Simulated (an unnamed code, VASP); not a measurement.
# Al2O3 (amorphous Al2O3 at 3.05 g/cm^3): VASP beside the unnamed code, part 3 of 3

Wanted: the spread between two codes on one cell, functional and k mesh. Of the first pair: The structure shown is the start of the unnamed-code relaxation below; VASP solves that cell, so the two are compared at the walk's first step.

VASP 6.6.1 and the unnamed code.

So far. Step 3 (VASP: single point, PBE, start cell, pair 1): The run ends at a pressure of 2.37 GPa, with forces up to 1.9 eV/Å. Step 6 (VASP: single point, PBE, relaxed atoms in a fixed cell …): The run ends at a pressure of -0.23 GPa, with forces up to 0.047 eV/Å.

## 9. VASP: single point, PBE, pair 3

Level of this step: PBE; plane waves and PAW (Al, O) (VASP).

The same cell, functional, mesh and smearing now go to VASP, with its own data sets.

Contents of INCAR:

```
SYSTEM = Al2O3
PREC = Accurate
ENCUT = 600
EDIFF = 1E-06
NELM = 120
ISMEAR = -1
SIGMA = 0.025
LREAL = Auto
ALGO = Normal
GGA = PE
NBANDS = 280
LORBIT = 11
LWAVE = .FALSE.
LCHARG = .FALSE.
ISIF = 2
LASPH = .TRUE.
GGA_COMPAT = .FALSE.
EFERMI = MIDGAP
NCORE = 2
```

Contents of POSCAR:

```
Al2O3
1.0
    9.9973000000      0.0000000000      0.0000000000
    0.0000000000      9.9973000000      0.0000000000
    0.0000000000      0.0000000000      9.9973000000
Al O
36 54
Direct
    0.9421000000      0.5009200000      0.5197600000
    0.3728600000      0.6473600000      0.5610400000
    0.4752800000      0.4929300000      0.0735300000
    0.1700300000      0.1775900000      0.3505900000
    0.0285600000      0.9991900000      0.0941800000
    0.7340800000      0.4000600000      0.9120300000
    0.0869200000      0.9520200000      0.5348500000
    0.4854500000      0.0787900000      0.9166100000
    0.2492500000      0.7438300000      0.0744200000
    0.2571100000      0.5048200000      0.3148100000
    0.0787000000      0.3031600000      0.1259100000
    0.6452600000      0.1621900000      0.4032800000
    0.9330500000      0.7360500000      0.7057800000
    0.0198800000      0.3575500000      0.8046000000
    0.2867700000      0.3036700000      0.8855200000
    0.7233200000      0.8127100000      0.9105300000
    0.7575800000      0.7207600000      0.2272500000
    0.2337300000      0.3812900000      0.6105600000
    0.5429100000      0.2915700000      0.6765300000
    0.2644400000      0.8562900000      0.3169300000
    0.0264500000      0.7257500000      0.2906800000
    0.5333900000      0.8790600000      0.4533400000
    0.3288300000      0.0885900000      0.5475800000
    0.5457500000      0.9078300000      0.1762300000
    0.6127000000      0.9834300000      0.7038100000
    0.8131900000      0.3928800000      0.2795100000
    0.8125100000      0.9152000000      0.4867600000
    0.9544600000      0.6095600000      0.9907500000
    0.8748900000      0.0898300000      0.8780600000
    0.9171200000      0.2154600000      0.5558600000
    0.5632400000      0.5834200000      0.3567700000
    0.4455600000      0.7456600000      0.8638000000
    0.1998000000      0.6280600000      0.8161800000
    0.6617400000      0.5852500000      0.6761700000
    0.7244600000      0.1486400000      0.1023300000
    0.2052700000      0.9828300000      0.8390800000
    0.3703100000      0.3088000000      0.7150100000
    0.5106200000      0.9126600000      0.8473200000
    0.0340600000      0.1121400000      0.4654200000
    0.9111600000      0.6725900000      0.1478900000
    0.8560000000      0.0331600000      0.0724900000
    0.9286800000      0.3833700000      0.1517500000
    0.4374400000      0.5062700000      0.2580100000
    0.0924500000      0.6791500000      0.6916800000
    0.7244300000      0.5466900000      0.2994700000
    0.7677300000      0.2302000000      0.9510000000
    0.5761000000      0.1488500000      0.7778100000
    0.1105300000      0.2885300000      0.9509200000
    0.6460100000      0.4797600000      0.0368500000
    0.8318700000      0.6081200000      0.6209700000
    0.5841300000      0.0056400000      0.3312800000
    0.2088200000      0.9996800000      0.6583800000
    0.1153900000      0.8312700000      0.4136800000
    0.3776000000      0.7872200000      0.4551400000
    0.4798000000      0.0073900000      0.5783900000
    0.3730300000      0.8655700000      0.1702900000
    0.9379000000      0.8888200000      0.6110300000
    0.3929300000      0.3556900000      0.0086700000
    0.1306300000      0.6221400000      0.9819400000
    0.2784900000      0.5143200000      0.4959400000
    0.1886200000      0.3484300000      0.2636100000
    0.7115800000      0.2405100000      0.2540900000
    0.1908900000      0.4448700000      0.7863700000
    0.6511000000      0.4193200000      0.7471400000
    0.8557400000      0.8253600000      0.3405400000
    0.7777700000      0.0938100000      0.5081100000
    0.3618800000      0.6545400000      0.7337300000
    0.4038400000      0.6469300000      0.0088100000
    0.2552400000      0.2430300000      0.5007600000
    0.2782000000      0.0306100000      0.3814900000
    0.0144400000      0.5738700000      0.3849800000
    0.2644900000      0.8244700000      0.8992200000
    0.5450600000      0.5877500000      0.5369800000
    0.9266000000      0.2039300000      0.7414200000
    0.9009300000      0.4689500000      0.8831900000
    0.8824900000      0.7359100000      0.8790100000
    0.8518700000      0.3552900000      0.4543600000
    0.0404500000      0.3776500000      0.6125800000
    0.3137700000      0.1142300000      0.8962700000
    0.0450300000      0.0119100000      0.9114500000
    0.7607100000      0.9632600000      0.8156500000
    0.1119700000      0.8578100000      0.1551300000
    0.5672900000      0.0642600000      0.0727200000
    0.6728800000      0.8089100000      0.0832200000
    0.5582500000      0.2707900000      0.5049900000
    0.6212300000      0.6940700000      0.8126100000
    0.5903100000      0.7583700000      0.3140300000
    0.6676700000      0.8553700000      0.5734900000
    0.2157900000      0.6625500000      0.2425400000
    0.0908200000      0.1351600000      0.1895200000
```

Contents of KPOINTS:

```
Automatic mesh
0
Gamma
1 1 1
0 0 0
```

PAW data sets: Al and O (PBE family, release 64).

Command:

```bash
> mpirun -np 8 vasp_gam
```

Numbers of over 12 decimals in the logs are rounded to 6 here.

Output:

```text
[... set-up lines as in an earlier step ...]
 entering main loop
       N       E                     dE             d eps       ncg     rms          rms(c)
DAV:   1     0.394480600548E+04    0.39448E+04   -0.27347E+05   560   0.170E+03
DAV:   2    -0.406757297957E+03   -0.43516E+04   -0.41926E+04   704   0.378E+02
DAV:   3    -0.751183138231E+03   -0.34443E+03   -0.34195E+03   664   0.110E+02
DAV:   4    -0.757590898535E+03   -0.64078E+01   -0.63829E+01   664   0.166E+01
[...]
DAV:  16    -0.663458033892E+03    0.42517E-05   -0.23597E-05   656   0.186E-02    0.805E-03
DAV:  17    -0.663458034666E+03   -0.77408E-06   -0.25308E-05   656   0.131E-02    0.624E-03
DAV:  18    -0.663458034146E+03    0.52051E-06   -0.42171E-06   584   0.547E-03
   1 F= -.66345803E+03 E0= -.66345803E+03  d E =0.000000E+00
```

From OUTCAR (step 9):

```text
  FREE ENERGIE OF THE ION-ELECTRON SYSTEM (eV)
  ---------------------------------------------------
  free  energy   TOTEN  =      -663.4580341455 eV

  energy  without entropy=     -663.4580341455  energy(sigma->0) =     -663.45803415
```

The run ends at a pressure of -0.48 GPa, with forces up to 0.045 eV/Å.

## 10. Side by side

What differs besides the data sets and the points named for the pairs above, as far as they apply: the cutoff is 420 eV in the unnamed code and 600 eV in VASP (PREC = Accurate, projectors in real space). Total energies have different zeros and are not compared.

The two programs side by side:

```csv
quantity,unnamed code,VASP,difference
pressure (GPa),-0.14,-0.48,+0.34
gap on the k mesh (eV),3.518,3.506,+0.012
```

The largest component of a force difference here is 33 meV/Å. A gap on the mesh is an upper bound, since the band edges may lie between its points.

## 11. Summary of results

| Item | Value |
| --- | --- |
| r.m.s. force difference (single point, PBE, start cell, pair 1) | 2.5 % of the r.m.s. force |
| difference in gap on the k mesh (single point, PBE, relaxed atoms in a fixed cell, pair 2) | 0.013 eV |
| r.m.s. force difference (single point, PBE, relaxed atoms in a fixed cell, pair 2) | 9.1 meV/Å |
| difference in gap on the k mesh (single point, PBE, pair 3) | 0.012 eV |
| r.m.s. force difference (single point, PBE, pair 3) | 8.9 meV/Å |

**Reading.** The r.m.s. force difference is 2.5 % of the r.m.s. force (single point, PBE, start cell, pair 1), within the 3 % picked in this series as the mark of a large difference. Pairs 2 and 3 hold one cell, so they aren't independent. Such differences can come from data sets, numerical settings and the points named under the comparisons, not from the functional's error against experiment.

[Lines on the potential files, build, host, timing and source positions are cut from VASP's logs without a mark.]

[Logs are printed without paths, hosts, clocks, repeated set-up lines and the standing remarks that a program may print on its own settings, such as how far it seeks lower states.]

[Hosts, paths, dates, database ids (printed as entryN), source tags and the programs' standing remarks are cut or masked in the printed files.]

[VASP runs that did not converge can be left out without a line of their own.]
